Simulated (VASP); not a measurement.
CdS (wurtzite) relaxed at rising pressure, in one space group throughout; other phases were not tried. Real CdS turns to rocksalt well below most of these pressures, so the compressed cells are hypothetical. Their shape changes too: c/a is 1.68 at 19.95 GPa and 1.89 at 30.05 GPa. The pressures are those reached. These are LDA (Ceperley-Alder, Perdew-Zunger), VASP's LDA PAW potentials (set 64) (plane waves; VASP) values and carry that method's errors.

```tsv
P (GPa)	V (Å³/atom)	k-mesh
0.02	24.035	6×6×4
4.96	22.566	6×6×4
9.92	21.470	7×7×4
19.95	19.840	7×7×4
30.05	18.345	7×7×4
```

A change of mesh leaves a small step in the series.

**Question.** Fit an equation of state and predict the volume at 45.02 GPa.

**Answer.** Least squares on the third-order Birch-Murnaghan form, P = (3B0/2)(y⁷ − y⁵)[1 + (3/4)(B′ − 4)(y² − 1)] with y = (V0/V)^(1/3), gives V0 = 23.962 Å³/atom, B0 = 80 GPa and B′ = 2.8, and so 16.712 Å³/atom. The run, on an 11×11×5 mesh with wider smearing, gave 16.576 Å³/atom, -0.8 % from the fit. As the cell stretches along c under pressure, B0 and B′ here are parameters of this fit and not the elastic constants of wurtzite CdS at zero pressure.

Pressures at which the relaxation failed are left out.

The compound is CdS in the wurtzite structure.
